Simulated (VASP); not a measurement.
AlSb (zinc blende) at three volumes. All values below come from G0W0 on PBE orbitals, VASP's PBE PAW potentials (set 64) (plane waves; VASP 6.6.1). Run with PREC = Normal, 350 eV cut-off, 4×4×4 Γ-centred mesh, Gaussian smearing of 0.010 eV, potentials Al_GW Sb_d_GW.

The mesh is coarse and the basis finite, so the quasiparticle values are not converged. Unless said otherwise, spin-orbit coupling is left out, though it shifts the bands of the heavy elements here.

| V (Å³/atom) | PBE gap on the mesh (eV) | G0W0 gap (eV) | PBE direct gap (eV) | G0W0 direct gap (eV) |
|---|---|---|---|---|
| 27.78 | 1.14 | 1.63 | 1.92 | 2.78 |
| 28.93 | 1.21 | 1.68 | 1.59 | 2.42 |
| 30.09 | 1.23 | 1.73 | 1.28 | 2.08 |

### Question
Estimate the volume deformation potential dE/d ln V of the smallest direct gap at both levels.

### Answer
From the outer points, about -8 eV in PBE and about -9 eV in G0W0.

Runs of the series that failed, ran out of time, didn't relax or are held back are left out.

The compound is AlSb in the zinc blende structure.
